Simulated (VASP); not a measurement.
Given:

```
Be2C
1.0
    0.00000     2.14599     2.14599
    2.14599     0.00000     2.14599
    2.14599     2.14599     0.00000
Be C
2 1
Direct
  0.25000   0.25000   0.25000
  0.75000   0.75000   0.75000
  0.00000   0.00000   0.00000
```

Level of theory: optB86b-vdW, VASP's PBE PAW potentials (set 64) (plane waves; VASP). Run with 520 eV cut-off, 9×9×9 Γ-centred mesh, Gaussian smearing of 0.050 eV, potentials Be C.

Problem. Give the stress tensor in GPa (positive for a compressed cell).

Solution. 
```
6.44  0.00  0.00
0.00  6.44  0.00
0.00  0.00  6.44
```
The pressure is its mean diagonal, 6.44 GPa.

The compound is Be2C in the antifluorite structure. This cell is one point of a volume scan, at 0.97 of the reference volume.
